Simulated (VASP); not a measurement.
BN (wurtzite), at 1.04 of the tabulated volume:

```yaml
crystal:
  lattice:
    - [1.29178, -2.23743, 0.00000]
    - [1.29178, 2.23743, 0.00000]
    - [0.00000, 0.00000, 4.27553]
  atoms:
    - { symbol: B, position: [0.66667, 0.33333, 0.50000] }
    - { symbol: B, position: [0.33333, 0.66667, 0.00000] }
    - { symbol: N, position: [0.66667, 0.33333, 0.87500] }
    - { symbol: N, position: [0.33333, 0.66667, 0.37500] }
```

The lowest empty band near K, direction to M, from mBJ (TB09) with spin-orbit coupling in VASP (PAW); its two spin partners are averaged. The gap over the points computed is 6.77 eV, and the next band on that side lies 7.63 eV away at the edge.

Run with 520 eV cut-off, 11×11×6 Γ-centred mesh, Gaussian smearing of 0.050 eV, potentials B N.

| distance from the edge in k (1/Å) | distance in energy (meV) |
|---|---|
| 0.025 | 4.3 |
| 0.035 | 8.4 |
| 0.050 | 17.2 |
| 0.070 | 33.9 |

**Question.** Fit E(1 + αE) = ħ²k²/2m* (ħ²/2m0 = 3.810 eV Å²) and predict the row at 0.095 1/Å.

**Answer.** The rows don't resolve α, so a parabola serves: the electron mass is m* = 0.552 m0, and so 62.3 meV. The run gave 62.5 meV, +0.2 meV from the fit.

Left out are points under 3 meV from the edge, since the levels carry 0.1 meV, and points farther than half the way to the next band.

The compound is BN in the wurtzite structure, a metastable high-pressure form. The cell was not relaxed at this level.
